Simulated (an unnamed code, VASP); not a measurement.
# Ta2BPSNO (Ta2NOS MXene under honeycomb BP, AB) in two plane-wave programs

Aim: how closely do two programs agree when they are given the same cell, functional and k mesh? The cell is taken from a series of runs on this material, whose earlier steps may have relaxed, scaled, displaced or heated it; both programs get it as it stands.

Method: plane waves, with VASP 6.6.1 beside it; PBE with D3(BJ), in the unnamed code.

### Step 1. The structure

The cell holds 7 atoms: 1 S, 2 Ta, 1 N, 1 O, 1 P and 1 B. Its edges and angles: a = 3.195 Å, b = 3.195 Å, c = 26.213 Å, α = 90.0°, β = 90.0°, γ = 120.0°. Vacuum lies along c.

### Step 2. The unnamed code: single point, PBE with D3(BJ)

The unnamed code runs on its default PAW (the set named soft_2) files.

With cell and atoms fixed, the geometry can't cause a difference; cores, projectors, grids and the points listed under the comparison can.

input.yaml reads:

```yaml
crystal:
  lattice:
    - [3.1953680145, 0.0, 0.0]
    - [-1.5976840072, 2.767269875, 0.0]
    - [0.0, 0.0, 26.2132015973]
  atoms:
    - { symbol: S, position: [0.3333333333, 0.6666666667, 0.3433384498] }
    - { symbol: Ta, position: [0.6666666667, 0.3333333333, 0.4051478756] }
    - { symbol: "N", position: [0.0, 0.0, 0.4523132762] }
    - { symbol: Ta, position: [0.3333333333, 0.6666666667, 0.4946222942] }
    - { symbol: O, position: [0.6666666667, 0.3333333333, 0.5345038963] }
    - { symbol: P, position: [0.0, 0.0, 0.6566615502] }
    - { symbol: B, position: [0.6666666667, 0.3333333333, 0.6566026346] }
kpoints:
  mp_grid: { grid: [18, 18, 1] }
  band_path:
    path: [[0, 0, 0], [0.5, 0, 0], [0.33333333, 0.33333333, 0], [0, 0, 0]]
    npoints: 16
hamiltonian:
  xc: pbe
  dispersion: d3bj
scf:
  occupations: { method: fermi_dirac, width: 0.02585 }
  convergence: { dr2_threshold: 1.0e-10 }
efield:
  axis: 3
  dipole_correction: true
  ramp_position: 0.97
  ramp_width: 0.06
  amplitude: 0
output:
  dos: { projected: true, e_range: [-6, 5] }
  bader: true
  write_potential: true
  write_density: true
  volumetric_format: npy
  elf: true
```

On the command line:

```console
dft run input.yaml --threads 4 --pin off --max-ram 6144MiB --backend cpu --events-out ev --progress --plain --runs-dir out
```

Numbers of over 12 decimals in the logs are rounded to 6 here.

Log:

```text
Engine: dft, x86_64-unknown-linux-gnu
Pseudopotentials: kind: paw
Pseudopotential: S, paw, valence charge 6, recommended cutoff 420 eV (normal), S.paw
Pseudopotential: Ta, paw, valence charge 13, recommended cutoff 420 eV (normal), Ta.paw
Pseudopotential: N, paw, valence charge 5, recommended cutoff 420 eV (normal), N.paw
Pseudopotential: O, paw, valence charge 6, recommended cutoff 420 eV (normal), O.paw
Pseudopotential: P, paw, valence charge 5, recommended cutoff 420 eV (normal), P.paw
Pseudopotential: B, paw, valence charge 3, recommended cutoff 420 eV (normal), B.paw
Functional definition: PBE
  parameter kappa = 0.804
  parameter beta = 0.066725
  exchange = pbe_x(kappa = kappa, mu = beta*pi^2/3)
  correlation = pbe_c(beta = beta)
Crystal: 7 atoms, lattice volume = 231.789 Å³
Basis set: ecut = 420 eV, 4563 PW (Γ)
Bands: 33, of which v1, the nominal top of the filled ones, is band 26 counted from 1 (25 counted from 0)
Symmetry: 6 space group operations
Space group: P3m1 (ITA 156), of the structure as read, at distance tolerance 6.1e-5 Å
k-points: 37 of 324 (time reversal used)
Non-local potential: S, projectors of the file, l = 0: 2, l = 1: 2, l = 2: 2
Non-local potential: Ta, projectors of the file, l = 0: 3, l = 1: 2, l = 2: 2, l = 3: 1
Non-local potential: N, projectors of the file, l = 0: 2, l = 1: 2, l = 2: 1
Non-local potential: O, projectors of the file, l = 0: 2, l = 1: 2, l = 2: 1
Non-local potential: P, projectors of the file, l = 0: 2, l = 1: 2, l = 2: 2
Non-local potential: B, projectors of the file, l = 0: 2, l = 1: 2, l = 2: 1
PAW form: soft (Blöchl's): semilocal exchange-correlation on the pseudo side does not see the compensation charge
PAW one-centre angular grid: S, 110 points (default); XC on 64 Gauss nodes
PAW one-centre angular grid: Ta, 590 points (default); XC on 64 Gauss nodes
PAW one-centre angular grid: N, 110 points (default); XC on 64 Gauss nodes
PAW one-centre angular grid: O, 110 points (default); XC on 64 Gauss nodes
PAW one-centre angular grid: P, 110 points (default); XC on 64 Gauss nodes
PAW one-centre angular grid: B, 110 points (default); XC on 64 Gauss nodes
Initial density: superposition of atomic densities (neutral atoms: chi_scale 0, normalization atom), corrected by the library's trained network
Initial wavefunctions: pseudopotential atomic-orbital guess
Functional: x = pbe(κ = 0.804, μ = 0.219515), c = pbe(β = 0.066725)
SCF iter   1: F=—  HF=-22636.139383 eV  |F-HF|=—  |Δ(HF+E_count)|=         —  Δρ=3.44e-3  dr2=4.74e-2  ethr=1.77e-3  p=0.019 e·Å  D=1.46e-2 V/Å  ΔV_dip=-0.38 eV  dr2_dipole=5.78e-3  V_vac-E_F(+/−)=4.97/5.35 eV  ⟨swp⟩=11.2  Hψ=7459  notcnv=0  defer=2
efield: sawtooth ramp at fractional position 0.9700 (set: `efield.ramp_position`, or a place that a band, a saddle search or an elastic batch's reference lends), width 0.0600; the density the first Hamiltonian is built on has a dipole p = 0.019 e·Å; the dipole correction subtracts the counter field D = 1.46e-2 V/Å, which shifts the + side's vacuum level by -0.38 eV against the − side's; the planar-averaged density in the ramp window peaks in size at 3.4e-5 e/Å³
preconditioner: auto → LDOS  [insulator: Δε(μ)=0.119 eV  Ē_g=9.653 eV  σ=0.026 eV  W_gap=0.77  n_scr=16 (ndim 8)  ℏωp=14.4 eV  f_vac=0.550  D(μ)=0.67/eV (n_scr^D=6)  ε∞_Penn≈3.2  β→1.0]
SCF iter   2: F=—  HF=-22636.155063 eV  |F-HF|=—  |Δ(HF+E_count)|=   1.57e-2  Δρ=3.07e-3  dr2=1.52e-1  ethr=9.29e-5  p=-0.020 e·Å  D=-1.60e-2 V/Å  ΔV_dip=0.42 eV  dr2_dipole=2.75e-2  V_vac-E_F(+/−)=5.07/4.66 eV  ⟨swp⟩=4.2  Hψ=2895  notcnv=0  defer=72
SCF iter   3: F=—  HF=-22636.138350 eV  |F-HF|=—  |Δ(HF+E_count)|=   1.67e-2  Δρ=9.95e-4  dr2=1.54e-2  ethr=9.29e-5  p=0.007 e·Å  D=5.82e-3 V/Å  ΔV_dip=-0.15 eV  dr2_dipole=3.30e-3  V_vac-E_F(+/−)=5.04/5.19 eV  ⟨swp⟩=4.2  Hψ=2295  notcnv=0  defer=72
SCF iter   4: F=—  HF=-22636.136730 eV  |F-HF|=—  |Δ(HF+E_count)|=   1.62e-3  Δρ=3.42e-4  dr2=4.22e-4  ethr=3.01e-5  p=0.001 e·Å  D=7.51e-4 V/Å  ΔV_dip=-0.02 eV  dr2_dipole=8.61e-7  V_vac-E_F(+/−)=5.07/5.09 eV  ⟨swp⟩=1.9  Hψ=1689  notcnv=0  defer=69
SCF iter   5: F=—  HF=-22636.136638 eV  |F-HF|=—  |Δ(HF+E_count)|=   9.23e-5  Δρ=5.90e-5  dr2=1.41e-5  ethr=8.27e-7  p=0.001 e·Å  D=7.57e-4 V/Å  ΔV_dip=-0.02 eV  dr2_dipole=4.53e-7  V_vac-E_F(+/−)=5.06/5.08 eV  ⟨swp⟩=3.1  Hψ=2100  notcnv=0  defer=69
SCF iter   6: F=—  HF=-22636.136640 eV  |F-HF|=—  |Δ(HF+E_count)|=   1.66e-6  Δρ=2.13e-5  dr2=2.54e-6  ethr=2.76e-8  p=0.001 e·Å  D=6.91e-4 V/Å  ΔV_dip=-0.02 eV  dr2_dipole=2.06e-7  V_vac-E_F(+/−)=5.06/5.08 eV  ⟨swp⟩=2.5  Hψ=2150  notcnv=0  defer=69
SCF iter   7: F=—  HF=-22636.136533 eV  |F-HF|=—  |Δ(HF+E_count)|=   1.06e-4  Δρ=7.38e-6  dr2=1.77e-7  ethr=4.97e-9  p=0.001 e·Å  D=7.34e-4 V/Å  ΔV_dip=-0.02 eV  dr2_dipole=1.18e-8  V_vac-E_F(+/−)=5.06/5.08 eV  ⟨swp⟩=2.4  Hψ=1715  notcnv=0  defer=69
SCF iter   8: F=—  HF=-22636.136533 eV  |F-HF|=—  |Δ(HF+E_count)|=   4.50e-8  Δρ=2.85e-6  dr2=5.15e-8  ethr=3.47e-10  p=0.001 e·Å  D=6.91e-4 V/Å  ΔV_dip=-0.02 eV  dr2_dipole=2.87e-11  V_vac-E_F(+/−)=5.06/5.08 eV  ⟨swp⟩=2.9  Hψ=2035  notcnv=0  defer=69
SCF iter   9: F=—  HF=-22636.136533 eV  |F-HF|=—  |Δ(HF+E_count)|=   5.80e-9  Δρ=1.35e-6  dr2=5.94e-9  ethr=1.01e-10  p=0.001 e·Å  D=7.01e-4 V/Å  ΔV_dip=-0.02 eV  dr2_dipole=9.81e-13  V_vac-E_F(+/−)=5.06/5.08 eV  ⟨swp⟩=2.2  Hψ=1574  notcnv=0  defer=69
SCF iter  10: F=—  HF=-22636.136533 eV  |F-HF|=—  |Δ(HF+E_count)|=   3.00e-9  Δρ=4.79e-7  dr2=4.83e-10  ethr=1.16e-11  p=0.001 e·Å  D=7.02e-4 V/Å  ΔV_dip=-0.02 eV  dr2_dipole=1.02e-12  V_vac-E_F(+/−)=5.06/5.08 eV  ⟨swp⟩=2.1  Hψ=1730  notcnv=0  defer=69
SCF iter  11: F=-22636.136533 eV  HF=-22636.136533 eV  |F-HF|=9.09e-11  |Δ(HF+E_count)|=  8.55e-10  Δρ=1.56e-7  dr2=4.43e-11  ethr=1.00e-12  p=0.001 e·Å  D=7.03e-4 V/Å  ΔV_dip=-0.02 eV  dr2_dipole=1.73e-12  V_vac-E_F(+/−)=5.06/5.08 eV  ⟨swp⟩=11.7  Hψ=4375  notcnv=0
SCF 1 converged in 11 iterations: F = -22636.136533 eV  dr2 = 4.43e-11
  greatest PAW one-centre occupation: 0.999 electrons in one spin orbital (limit 2), on the Ta atom at site 1 (counted from 0), in its partial waves of l = 0
NSCF: frozen V_eff on 49 k-points
efield: sawtooth ramp at fractional position 0.9700 (kept from the solve that this one continues, or follows in the run), width 0.0600; the density the first Hamiltonian is built on has a dipole p = 0.001 e·Å; the dipole correction subtracts the counter field D = 7.03e-4 V/Å, which shifts the + side's vacuum level by -0.02 eV against the − side's; the planar-averaged density in the ramp window peaks in size at 3.0e-6 e/Å³
WARN: The output density's exchange-correlation potential varies sharply where the density is thin. Do not read a vacuum level from v_tot or v_xc, or from such a field of the output density. On a cell that repeats whose density bears no net charge and no dipole along the vacuum's axis use v_es (v_loc + v_h of the components); under efield.dipole_correction with no amplitude use v_es + v_field, which holds any externa [...]
SCF converged after 11 iterations
Free energy (F): -22636.136533 eV
Harris-Foulkes:  -22636.136533 eV  (|F-HF|=9.09e-11)
Internal energy: -22636.134941 eV  (E = F + TS)
E sigma→0 (E₀):  -22636.135737 eV
Entropy (-TS):   -0.001593 eV (-0.228 meV/atom)
Fermi energy:    2.143232 eV
Dipole field:    D = 0.000704 V/Å  (p = 0.000902 e·Å, saw-weighted, corrected)
Work function:   Φ+ = 5.0614 eV   Φ− = 5.0799 eV
Levels:          The Fermi level and band energies are counted from a zero that moves with the ramp; work functions are not
--- Per-component energies (eV) ---
  E_band       = -849.764517
  E_kinetic    = 1268.698125
  E_local      = -55357.089832  (includes V_loc(G=0)·N_el)
  E_nonlocal   = 196.918708
  E_hartree    = 27052.861744
  E_xc         = -763.420916
  E_vxc        = -767.390540  (∫ρ·V_xc dr)
  E_paw        = -18327.354710  (= ΣΔE_a)
  E_vpaw       = -296.645482  (= ΣTr[D̂ρ^β])
  E_aug_tail   = 0.002883  (compensation charges beyond the density's cutoff)
  E_efield     = 0.000000  (sawtooth field / dipole correction)
  E_vefield    = 0.018852  (∫n·V_field dr)
  E_ewald      = 23295.203951
  E_disp       = -1.954894  (pairwise vdW)
  E_smearing   = -0.001593  (= −TS)
  E_closure    = -0.000000  (closes the sum)
  Σ components = -22636.136533   (vs F -22636.136533, Δ=0.00e0)
--- Band table (eV; the first three rows and the last of 37) ---
  k-point 0: bands = [... 22 lower, 0.4764, 0.4764, 0.9742, 0.9742, 1.5288, 3.0894, 3.5617, 3.5617, ... 3 higher]
  k-point 1: bands = [... 22 lower, 0.2886, 0.3302, 1.0386, 1.2106, 1.6435, 3.1240, 3.5973, 3.6390, ... 3 higher]
  k-point 2: bands = [... 22 lower, 0.0581, 0.0780, 0.8440, 1.5833, 1.9486, 3.2372, 3.7345, 3.8168, ... 3 higher]
  k-point 36: bands = [... 22 lower, -1.7311, 1.6962, 2.0611, 2.4296, 2.6015, 3.0863, 4.3607, 4.7403, ... 3 higher]
--- Bader charges: 7 sites ---
  site symbol  charge [e]  shift [e]
     0      S     -0.8825     0.0027
     1     Ta      1.7514     0.0037
     2      N     -1.8542     0.0008
     3     Ta      2.2155     0.0009
     4      O     -1.2421     0.0007
     5      P     -0.7877     0.0110
     6      B      0.7995     0.0110
  estimated error of the sums over rays = 7.4e-4 e
```

Wall time 33 s (4 threads of Intel Xeon Platinum 8375C at 2.90GHz (Ice Lake), shared host); peak memory 0.79 GiB.

In the SCF lines HF is the Harris–Foulkes energy and dr2 the Hartree energy of the density residual, in eV; the loop may stop once dr2 is under the threshold and the program's other checks hold. Hψ counts applications of the Hamiltonian.

### Step 3. VASP: single point, PBE with D3(BJ)

The same cell, functional, mesh and smearing now go to VASP, with its own data sets.

Lines of VASP's logs that name or quote its potential files are left out.

INCAR reads:

```
SYSTEM = Ta2BPSNO
PREC = Accurate
ENCUT = 520
EDIFF = 1E-06
NELM = 120
ISMEAR = -1
SIGMA = 0.02585
LREAL = .FALSE.
ALGO = Normal
GGA = PE
IVDW = 12
NBANDS = 30
LASPH = .TRUE.
LORBIT = 11
LWAVE = .FALSE.
LCHARG = .FALSE.
ISIF = 2
LDIPOL = .TRUE.
IDIPOL = 3
DIPOL = 0.5 0.5 0.505
LVHAR = .TRUE.
GGA_COMPAT = .FALSE.
NELMDL = -8
KPAR = 2
```

POSCAR reads:

```
Ta2BPSNO
1.0
    3.1953680145      0.0000000000      0.0000000000
   -1.5976840072      2.7672698750      0.0000000000
    0.0000000000      0.0000000000     26.2132015973
S Ta N O P B
1 2 1 1 1 1
Direct
    0.3333333333      0.6666666667      0.3433384498
    0.6666666666      0.3333333334      0.4051478756
    0.3333333333      0.6666666667      0.4946222942
    1.0000000000      0.0000000000      0.4523132762
    0.6666666666      0.3333333334      0.5345038963
    1.0000000000      0.0000000000      0.6566615502
    0.6666666666      0.3333333334      0.6566026346
```

KPOINTS reads:

```
Automatic mesh
0
Gamma
18 18 1
0 0 0
```

PAW data sets: S, Ta_pv, N, O, P and B (PBE family, release 64).

On the command line:

```console
mpirun -np 2 vasp_std
```

Log:

```text
[banner, memory and clock lines left out]
running    2 mpi-ranks, on    1 nodes
 distrk:  each k-point on    1 cores,    2 groups
 distr:  one band on    1 cores,    1 groups

 POSCAR found type information on POSCAR S TaN O P B
 POSCAR found :  6 types and       7 ions
 LDA part: xc-table for (Slater+PW92), standard interpolation
 POSCAR, INCAR and KPOINTS ok, starting setup
 FFT: planning ... GRIDC
 FFT: planning ... GRID_SOFT
 FFT: planning ... GRID
 WAVECAR not read
 entering main loop
       N       E                     dE             d eps       ncg     rms          rms(c)
DAV:   1     0.378585705665E+03    0.37859E+03   -0.23159E+04  2572   0.131E+03
DAV:   2    -0.302029048879E+02   -0.40879E+03   -0.39767E+03  2832   0.319E+02
DAV:   3    -0.661985925954E+02   -0.35996E+02   -0.35256E+02  2700   0.933E+01
DAV:   4    -0.674542743655E+02   -0.12557E+01   -0.12466E+01  2986   0.182E+01
DAV:   5    -0.674910287994E+02   -0.36754E-01   -0.36707E-01  2968   0.285E+00
DAV:   6    -0.674923020775E+02   -0.12733E-02   -0.12727E-02  3090   0.524E-01
DAV:   7    -0.674923440066E+02   -0.41929E-04   -0.41914E-04  2982   0.848E-02
DAV:   8    -0.674923462077E+02   -0.22011E-05   -0.22005E-05  3162   0.171E-02    0.344E+01
DAV:   9    -0.606720689800E+02    0.68203E+01   -0.36638E+01  2708   0.340E+01    0.161E+01
DAV:  10    -0.604975272904E+02    0.17454E+00   -0.60164E+00  2826   0.149E+01    0.776E+00
DAV:  11    -0.612632520690E+02   -0.76572E+00   -0.33719E+00  3216   0.171E+01    0.415E+00
DAV:  12    -0.602424119314E+02    0.10208E+01   -0.67092E+00  3272   0.141E+01    0.938E-01
DAV:  13    -0.602074460770E+02    0.34966E-01   -0.36902E-01  2736   0.354E+00    0.582E-01
DAV:  14    -0.602043383056E+02    0.31078E-02   -0.43370E-02  2716   0.109E+00    0.361E-01
[...]
DAV:  26    -0.601957550971E+02   -0.12808E-04   -0.28347E-06  1936   0.775E-03    0.188E-03
DAV:  27    -0.601957622829E+02   -0.71858E-05   -0.58159E-07  1746   0.295E-03    0.176E-03
DAV:  28    -0.601957683159E+02   -0.60330E-05   -0.32995E-07  1488   0.392E-03    0.814E-04
DAV:  29    -0.601957767229E+02   -0.84070E-05   -0.60864E-07  1770   0.281E-03    0.949E-04
DAV:  30    -0.601957805671E+02   -0.38442E-05   -0.14603E-07  1518   0.186E-03    0.733E-04
DAV:  31    -0.601957826067E+02   -0.20397E-05   -0.10072E-07  1458   0.105E-03    0.552E-04
DAV:  32    -0.601957843059E+02   -0.16992E-05   -0.10445E-07  1518   0.103E-03    0.251E-04
DAV:  33    -0.601957844588E+02   -0.15293E-06   -0.24654E-08  1398   0.544E-04
   1 F= -.62150283E+02 E0= -.62149479E+02  d E =-.160771E-02
```

Hardware: 2 MPI ranks of Intel Xeon Platinum 8488C (Sapphire Rapids), shared host.

(Part 1 of 2 ends here.)

[Lines on the potential files, build, host, timing and source positions are cut from VASP's logs without a mark.]

[Logs are printed without paths, hosts, clocks, repeated set-up lines and the standing remarks that a program may print on its own settings, such as how far it seeks lower states.]

[Hosts, paths, dates, database ids (printed as entryN), source tags and the programs' standing remarks are cut or masked in the printed files.]

[VASP runs that did not converge can be left out without a line of their own.]
